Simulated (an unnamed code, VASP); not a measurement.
# Cross-check of ZrGeTe3 between VASP and the unnamed code, part 2 of 2

Aim: how closely do two programs agree when they are given the same cell, functional and k mesh? The cell is generated by rule, not measured, and may not be a known phase. The two relaxations start from unlike cells of this crystal (the structure described is the unnamed code's start), so only their ends are compared.

VASP 6.6.1 and the unnamed code.

So far: Starting point; the unnamed code: relaxation of cell and atoms, PBEsol.

### Step 3. VASP: relaxation of cell and atoms, PBEsol

Level of this step: PBEsol; plane waves and PAW (Zr_sv, Ge_d, Te); invented cell (VASP).

Its own start cell and the same functional, mesh and smearing now go to VASP, with its own data sets.

Lines of VASP's logs that name or quote its potential files are left out.

Contents of INCAR:

```
SYSTEM = ZrGeTe3
PREC = Accurate
ENCUT = 500
EDIFF = 1E-07
NELM = 120
ISMEAR = 1
SIGMA = 0.15
LREAL = .FALSE.
ALGO = Normal
GGA = PS
NBANDS = 28
LASPH = .TRUE.
LORBIT = 11
LWAVE = .FALSE.
LCHARG = .FALSE.
ISIF = 3
IBRION = 2
NSW = 80
EDIFFG = -0.005
GGA_COMPAT = .FALSE.
NELMIN = 4
KPAR = 2
```

Contents of POSCAR:

```
ZrGeTe3
1.0
    5.3112483941      0.0000000000      0.0000000000
    0.0000000000      6.1747690068      0.0000000000
    0.0000000000      0.0000000000      5.3112483941
Zr Ge Te
1 1 3
Direct
    0.0000000000      0.0703029326      0.0000000000
    0.5000000000      0.6897696173      0.5000000000
    0.5000000000      0.8979542344      0.0000000000
    0.0000000000      0.8979542344      0.5000000000
    0.0000000000      0.4937845197      0.0000000000
```

Contents of KPOINTS:

```
Automatic mesh
0
Gamma
6 6 6
0 0 0
```

Potentials, in the order of the species: Zr_sv, Ge_d and Te (PBE family, release 64).

Started as:

```
mpirun -np 2 vasp_std
```

Numbers of over 12 decimals in the logs are rounded to 6 here.

Output:

```text
[banner, memory and clock lines left out]
running    2 mpi-ranks, on    1 nodes
 distrk:  each k-point on    1 cores,    2 groups
 distr:  one band on    1 cores,    1 groups

 POSCAR found type information on POSCAR ZrGeTe
 POSCAR found :  3 types and       5 ions
|                                                                             |
|               ----> ADVICE to this user running VASP <----                  |
|                                                                             |
|     You enforced a specific xc type in the INCAR file but a different       |
|     [... a line on the potential file left out ...]
|     I HOPE YOU KNOW WHAT YOU ARE DOING!                                     |
|                                                                             |

 LDA part: xc-table for (Slater+PW92), standard interpolation
 POSCAR, INCAR and KPOINTS ok, starting setup
 FFT: planning ... GRIDC
 FFT: planning ... GRID_SOFT
 FFT: planning ... GRID
 WAVECAR not read
 entering main loop
       N       E                     dE             d eps       ncg     rms          rms(c)
DAV:   1     0.364656214797E+03    0.36466E+03   -0.18674E+04  2664   0.192E+03
DAV:   2     0.220042677191E+02   -0.34265E+03   -0.33375E+03  2560   0.540E+02
DAV:   3    -0.220595400218E+02   -0.44064E+02   -0.42799E+02  2712   0.132E+02
DAV:   4    -0.265260342641E+02   -0.44665E+01   -0.44501E+01  3828   0.356E+01
DAV:   5    -0.267123606011E+02   -0.18633E+00   -0.18614E+00  3112   0.667E+00    0.128E+01
DAV:   6    -0.255343139348E+02    0.11780E+01   -0.48777E+00  2648   0.990E+00    0.609E+00
DAV:   7    -0.254673430288E+02    0.66971E-01   -0.10303E+00  3660   0.409E+00    0.325E+00
DAV:   8    -0.254377251346E+02    0.29618E-01   -0.13484E-01  2840   0.195E+00    0.117E+00
DAV:   9    -0.254393602316E+02   -0.16351E-02   -0.22615E-02  3364   0.813E-01    0.367E-01
DAV:  10    -0.254391981286E+02    0.16210E-03   -0.44674E-03  2864   0.407E-01    0.180E-01
DAV:  11    -0.254393431929E+02   -0.14506E-03   -0.54742E-04  2952   0.138E-01    0.670E-02
DAV:  12    -0.254393561302E+02   -0.12937E-04   -0.10014E-04  2904   0.653E-02    0.222E-02
DAV:  13    -0.254393968912E+02   -0.40761E-04   -0.41128E-05  3136   0.291E-02    0.490E-03
DAV:  14    -0.254394020313E+02   -0.51401E-05   -0.44630E-06  2492   0.845E-03    0.325E-03
DAV:  15    -0.254394039346E+02   -0.19033E-05   -0.29116E-06  2176   0.710E-03    0.157E-03
DAV:  16    -0.254394041111E+02   -0.17645E-06   -0.14413E-07  2344   0.205E-03    0.758E-04
DAV:  17    -0.254394041520E+02   -0.40915E-07   -0.62386E-08  1768   0.121E-03
   1 F= -.25439404E+02 E0= -.25439285E+02  d E =-.254394E+02
[... from here on, the cycles between the ionic steps are left out ...]
   2 F= -.25439419E+02 E0= -.25439304E+02  d E =-.144998E-04
   3 F= -.25439421E+02 E0= -.25439309E+02  d E =-.166443E-04
   9 F= -.25439503E+02 E0= -.25439460E+02  d E =-.184146E-04
  10 F= -.25439513E+02 E0= -.25439481E+02  d E =-.285196E-04
  11 F= -.25439512E+02 E0= -.25439502E+02  d E =-.270779E-04
  12 F= -.25439516E+02 E0= -.25439493E+02  d E =-.314491E-04
  13 F= -.25439533E+02 E0= -.25439512E+02  d E =-.162663E-04
  14 F= -.25439564E+02 E0= -.25439553E+02  d E =-.477092E-04
  15 F= -.25439557E+02 E0= -.25439566E+02  d E =-.404522E-04
  16 F= -.25439582E+02 E0= -.25439577E+02  d E =-.655600E-04
  17 F= -.25439582E+02 E0= -.25439584E+02  d E =-.669615E-07
 trial-energy change:   -0.000000  1 .order    0.000001   -0.000026    0.000028
 step:   0.6549(harm=  0.6243)  dis= 0.00073  next Energy=   -25.439589 (dE=-0.673E-05)
 bond charge predicted
       N       E                     dE             d eps       ncg     rms          rms(c)
DAV:   1    -0.254395942609E+02   -0.12401E-04   -0.28786E-03  2320   0.395E-01    0.253E-02
DAV:   2    -0.254395925629E+02    0.16980E-05   -0.12288E-04  2368   0.754E-02    0.142E-02
DAV:   3    -0.254395892227E+02    0.33402E-05   -0.11299E-05  3504   0.203E-02    0.518E-03
DAV:   4    -0.254395887576E+02    0.46510E-06   -0.12907E-06  3184   0.640E-03    0.266E-03
DAV:   5    -0.254395886118E+02    0.14578E-06   -0.17273E-07  1868   0.238E-03    0.133E-03
DAV:   6    -0.254395885125E+02    0.99301E-07   -0.40237E-08  1232   0.144E-03
  18 F= -.25439589E+02 E0= -.25439587E+02  d E =-.667891E-05
 curvature:  -1.02 expect dE=-0.206E-05 dE for cont linesearch -0.693E-08
 trial: gam= 0.14587 g(F)=  0.158E-05 g(S)=  0.433E-06 ort =-0.670E-06 (trialstep = 0.116E+01)
 search vector abs. value=  0.323E-05
 reached required accuracy - stopping structural energy minimisation
```

From OUTCAR (step 3):

```text
ion  position               nearest neighbor table
   1  0.000  0.070  0.000-   5 2.61   4 2.86   3 2.86   4 2.86   3 2.86   5 3.56
   2  0.500  0.690  0.500-   3 2.95   4 2.95   3 2.95   4 2.95
   3  0.500  0.898  0.000-   1 2.86   1 2.86   2 2.95   2 2.95   5 3.64   5 3.64
   4  0.000  0.898  0.500-   1 2.86   1 2.86   2 2.95   2 2.95   5 3.64   5 3.64
   5  0.000  0.494  0.000-   1 2.61   1 3.56   3 3.64   4 3.64   4 3.64   3 3.64

  LATTYP: Found a simple tetragonal cell.
 ALAT       =     5.3112483941
 C/A-ratio  =     1.1625833606

 Subroutine GETGRP returns: Found  8 space group operations
 (whereof  8 operations were pure point group operations)

The static configuration has the point symmetry C_4v.

 Found     40 irreducible k-points:

   k-points           NKPTS =     40   k-points in BZ     NKDIM =     40   number of bands    NBANDS=     28

   dimension x,y,z NGX =    40 NGY =   48 NGZ =   40
   dimension x,y,z NGXF=    80 NGYF=   96 NGZF=   80

   ENCUT  =  500.0 eV  36.75 Ry    6.06 a.u.   9.68 11.26  9.68*2*pi/ulx,y,z

   NELECT =      44.0000    total number of electrons

 k-points in reciprocal lattice and weights: Automatic mesh
   0.00000000  0.00000000  0.00000000       0.005
   0.16666667  0.00000000  0.00000000       0.019
   0.33333333  0.00000000  0.00000000       0.019
   0.50000000  0.00000000  0.00000000       0.009
   0.00000000  0.16666667  0.00000000       0.009
   0.16666667  0.16666667  0.00000000       0.037
   0.33333333  0.16666667  0.00000000       0.037
   0.50000000  0.16666667  0.00000000       0.019
   0.00000000  0.33333333  0.00000000       0.009
[...]
0.50000000  0.33333333  0.50000000       0.009
   0.50000000  0.50000000  0.50000000       0.005

 average (electrostatic) potential at core
       1 -79.8306       2 -75.2061       3 -89.7316       4 -89.7316       5 -89.0599

 E-fermi :   4.4538

 k-point     1 :       0.0000    0.0000    0.0000
  band No.  band energies     occupation
    ...
     19       2.6601      2.00000
     20       3.1666      2.00000
     21       3.1666      2.00000
     22       3.4726      2.00000
     23       4.4298      1.26662
     24       4.5935     -0.03298
     25       6.3456     -0.00000
     26       6.3996     -0.00000
     27       6.3996     -0.00000
     28       7.2839     -0.00000

 k-point     2 :       0.1667    0.0000    0.0000
  band No.  band energies     occupation
    ...
     18       2.3169      2.00000
     19       2.5328      2.00000
     20       2.8848      2.00000
     21       3.0780      2.00000
     22       3.5863      2.00000
     23       4.8138     -0.00358
     24       4.8387     -0.00172
     25       6.0013     -0.00000
     26       6.2616     -0.00000
     27       6.5157     -0.00000
    ...

 k-point     3 :       0.3333    0.0000    0.0000
  band No.  band energies     occupation
    ...
     18       1.8629      2.00000
     19       2.5897      2.00000
     20       2.8437      2.00000
     21       3.0974      2.00000
     22       3.5813      2.00000
     23       4.9937     -0.00000
     24       5.0350     -0.00000
     25       5.4615     -0.00000
     26       6.5267     -0.00000
     27       6.8019     -0.00000
    ...

  Total       -0.0020973      0.0060061     -0.0020973      0.0000000      0.0000000      0.0000000
  in kB       -0.0192620      0.0551610     -0.0192620      0.0000000      0.0000000      0.0000000
  external PRESSURE =       0.0055457 kB  Pullay stress =       0.0000000 kB

  energy-cutoff  :      500.00
  volume of cell :      174.45
      direct lattice vectors                 reciprocal lattice vectors
     5.298422441  0.000000000  0.000000000     0.188735423  0.000000000  0.000000000
     0.000000000  6.214046916  0.000000000     0.000000000  0.160925724 -0.000000000
     0.000000000  0.000000000  5.298422441     0.000000000 -0.000000000  0.188735423

 POSITION                                       TOTAL-FORCE (eV/Angst)
 -----------------------------------------------------------------------------------
      0.00000      0.44680      0.00000         0.000000     -0.003874     -0.000000
      2.64921      4.28506      2.64921         0.000000      0.002063      0.000000
      2.64921      5.57876      0.00000         0.000000      0.002042      0.000000
      0.00000      5.57876      2.64921         0.000000      0.002042      0.000000
      0.00000      3.06199      5.29842         0.000000     -0.002273     -0.000000
 -----------------------------------------------------------------------------------
    total drift:                               -0.000000     -0.001575      0.000008

  FREE ENERGIE OF THE ION-ELECTRON SYSTEM (eV)
  ---------------------------------------------------
  free  energy   TOTEN  =       -25.4395885125 eV

  energy  without entropy=      -25.4395851118  energy(sigma->0) =      -25.43958738

 reached required accuracy - stopping structural energy minimisation

 total charge
# of ion       s       p       d       tot
------------------------------------------
    1        2.184   5.973   1.610   9.767
    2        1.330   0.707  10.000  12.037
    3        1.369   2.034   0.035   3.438
    4        1.369   2.034   0.035   3.438
    5        1.383   2.013   0.019   3.415
--------------------------------------------------
tot          7.634  12.759  11.700  32.094

[... 3 further parts left out ...]
```

CONTCAR:

```
ZrGeTe3
   1.00000000000000
     5.2984224405111346    0.0000000000000000    0.0000000000000000
     0.0000000000000000    6.2140469161230207    0.0000000000000000
     0.0000000000000000    0.0000000000000000    5.2984224405111346
  Zr              Ge              Te
     1     1     3
Direct
     0.0000000000000000    0.0719015097492130    0.0000000000000000
     0.5000000000000000    0.6895769372375586    0.5000000000000000
     0.5000000000000000    0.8977667708564001    0.0000000000000000
     0.0000000000000000    0.8977667708564001    0.5000000000000000
     0.0000000000000000    0.4927535497004236    1.0000000000000000
```

The run keeps the 8 symmetry operations of its start, so it cannot find a distortion of lower symmetry.

### Step 4. Side by side

Known differences besides the potentials themselves: the data sets hold 74 valence electrons in the unnamed code (on its default PAW (the set named soft_2) files) and 44 in VASP; the cutoff is 420 eV in the unnamed code and 500 eV in VASP; the unnamed code makes its cores anew for this functional, VASP keeps those of its PBE data sets; the unnamed code adds a Pulay correction to the stress that steers its cell, VASP none. Total energies have different zeros and are not compared.

The two programs side by side:

```csv
quantity,unnamed code,VASP,difference
volume (Å³),174.65,174.45,+0.12 %
"edge a after relaxation, in the typed setting (Å)",5.292,5.298,-0.11 %
"edge b after relaxation, in the typed setting (Å)",6.235,6.214,+0.34 %
```

### Step 5. Results

| Property | Result |
| --- | --- |
| difference in edge b after relaxation, in the typed setting (relaxation of cell and atoms, PBEsol) | 0.34 % |

In words: The difference in edge b after relaxation, in the typed setting is 0.34 % (relaxation of cell and atoms, PBEsol), within the 1.2 % picked in this series as the mark of a large difference, as far as the stopping tolerances let one tell. The data sets hold unlike numbers of valence electrons (74 in the unnamed code and 44 in VASP), so part of the differences may come from the potentials. Such differences can come from data sets, numerical settings and the points named under the comparisons, not from the functional's error against experiment.

[Lines on the potential files, build, host, timing and source positions are cut from VASP's logs without a mark.]

[Logs are printed without paths, hosts, clocks, repeated set-up lines and the standing remarks that a program may print on its own settings, such as how far it seeks lower states.]

[Hosts, paths, dates, database ids (printed as entryN), source tags and the programs' standing remarks are cut or masked in the printed files.]

[VASP runs that did not converge can be left out without a line of their own.]
